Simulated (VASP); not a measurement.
These are optB88-vdW, VASP's PBE PAW potentials (set 64) (plane waves; VASP) values and carry that method's errors.

VASP ran on this input.

File POSCAR:
```
TaC
1
   -0.0000000000     2.2418741681     2.2418741681
    2.2418741681    -0.0000000000     2.2418741681
    2.2418741681     2.2418741681     0.0000000000
Ta C
1 1
Direct
  0.0000000000   0.0000000000   0.0000000000
  0.5000000000   0.5000000000   0.5000000000
```

**INCAR**
```
SYSTEM = TaC
PREC = Accurate
ENCUT = 520
EDIFF = 1E-7
NELM = 100
ALGO = Normal
LREAL = .FALSE.
LASPH = .TRUE.
ISMEAR = -5
GGA = BO
PARAM1 = 0.1833333333
PARAM2 = 0.22
LUSE_VDW = .TRUE.
AGGAC = 0.0
LMAXMIX = 6
LWAVE = .FALSE.
LCHARG = .TRUE.
LORBIT = 11
NEDOS = 601
ISIF = 2
```

File KPOINTS:
```
Automatic mesh
0
Gamma
16 16 16
0 0 0
```

POTCAR, in this order: Ta_pv C (PBE.64 set). Program: vasp_std.

The resulting files:

File OUTCAR:
```
 ion  position               nearest neighbor table
   1  0.000  0.000  0.000-   2 2.24   2 2.24   2 2.24   2 2.24   2 2.24   2 2.24
   2  0.500  0.500  0.500-   1 2.24   1 2.24   1 2.24   1 2.24   1 2.24   1 2.24
  LATTYP: Found a face centered cubic cell.
 ALAT       =     4.4837483362
 Subroutine PRICEL returns:
 Original cell was already a primitive cell.
 Subroutine GETGRP returns: Found 48 space group operations
The static configuration has the point symmetry O_h .
The dynamic configuration has the point symmetry O_h .
 Subroutine INISYM returns: Found 48 space group operations
 Subroutine IBZKPT returns following result:
 Found    145 irreducible k-points:

 Following reciprocal coordinates:
            Coordinates               Weight
  0.000000  0.000000  0.000000      1.000000
  0.062500  0.000000  0.000000      8.000000
  0.125000  0.000000  0.000000      8.000000
  0.187500  0.000000  0.000000      8.000000
  0.250000  0.000000  0.000000      8.000000
  0.312500  0.000000  0.000000      8.000000
  0.375000  0.000000  0.000000      8.000000
  0.437500  0.000000  0.000000      8.000000
  0.500000  0.000000  0.000000      4.000000
  0.062500  0.062500  0.000000      6.000000
  0.125000  0.062500  0.000000     24.000000
  0.187500  0.062500  0.000000     24.000000
  0.250000  0.062500  0.000000     24.000000
  0.312500  0.062500  0.000000     24.000000
  0.375000  0.062500  0.000000     24.000000
  0.437500  0.062500  0.000000     24.000000
  0.500000  0.062500  0.000000     24.000000
 -0.437500  0.062500  0.000000     24.000000
 -0.375000  0.062500  0.000000     24.000000
 -0.312500  0.062500  0.000000     24.000000
 -0.250000  0.062500  0.000000     24.000000
 -0.187500  0.062500  0.000000     24.000000
 -0.125000  0.062500  0.000000     24.000000
 -0.062500  0.062500  0.000000     12.000000
...
```

OSZICAR:
```
       N       E                     dE             d eps       ncg     rms          rms(c)
DAV:   1     0.819017307200E+02    0.81902E+02   -0.82626E+03  3190   0.133E+03
DAV:   2    -0.185916598069E+02   -0.10049E+03   -0.96789E+02  3610   0.317E+02
DAV:   3    -0.219485341904E+02   -0.33569E+01   -0.32901E+01  4132   0.519E+01
DAV:   4    -0.220007353677E+02   -0.52201E-01   -0.52035E-01  3725   0.587E+00
DAV:   5    -0.220016243295E+02   -0.88896E-03   -0.88925E-03  4153   0.603E-01    0.239E+01
DAV:   6    -0.183478549267E+02    0.36538E+01   -0.18797E+01  3487   0.332E+01    0.876E+00
DAV:   7    -0.182878437425E+02    0.60011E-01   -0.40576E-01  3534   0.561E+00    0.560E+00
DAV:   8    -0.182687603170E+02    0.19083E-01   -0.72421E-02  3473   0.263E+00    0.504E-01
DAV:   9    -0.182670680285E+02    0.16923E-02   -0.14023E-02  3622   0.758E-01    0.225E-01
DAV:  10    -0.182668848713E+02    0.18316E-03   -0.21396E-03  3645   0.409E-01    0.312E-02
DAV:  11    -0.182668646345E+02    0.20237E-04   -0.73002E-05  3790   0.911E-02    0.186E-02
DAV:  12    -0.182668587315E+02    0.59030E-05   -0.16051E-05  3760   0.418E-02    0.786E-03
DAV:  13    -0.182668587769E+02   -0.45398E-07   -0.48072E-07  3485   0.888E-03
   1 F= -.18266859E+02 E0= -.18266859E+02  d E =0.000000E+00
```

**OUTCAR**
```
------------------------ aborting loop because EDIFF is reached ----------------------------------------
  FORCE on cell =-STRESS in cart. coord.  units (eV):
  Direction    XX          YY          ZZ          XY          YZ          ZX
  --------------------------------------------------------------------------------------
  Total       -0.0030878     -0.0030878     -0.0030878      0.0000000      0.0000000     -0.0000000
  in kB       -0.2195285     -0.2195285     -0.2195285      0.0000000      0.0000000     -0.0000000
  external PRESSURE =      -0.2195285 kB  Pullay stress =       0.0000000 kB
  volume of cell :       22.54
      direct lattice vectors                 reciprocal lattice vectors
     0.000000000  2.241874168  2.241874168    -0.223027682  0.223027682  0.223027682
     2.241874168  0.000000000  2.241874168     0.223027682 -0.223027682  0.223027682
     2.241874168  2.241874168  0.000000000     0.223027682  0.223027682 -0.223027682
  FREE ENERGIE OF THE ION-ELECTRON SYSTEM (eV)
  ---------------------------------------------------
  free  energy   TOTEN  =       -18.2668587769 eV

  energy  without entropy=      -18.2668587769  energy(sigma->0) =      -18.26685878

 total charge

# of ion       s       p       d       tot
------------------------------------------
    1        0.292   6.259   2.379   8.930
    2        0.865   1.592   0.000   2.457
--------------------------------------------------
tot          1.157   7.851   2.379  11.387
```
(Selected blocks of OUTCAR.)

For a metal the tetrahedron method with Blöchl corrections gives inexact stress and forces.

The compound is TaC in the rock salt structure. It was relaxed first. The electron count is odd and the run is not spin-polarised, which forces a metal.
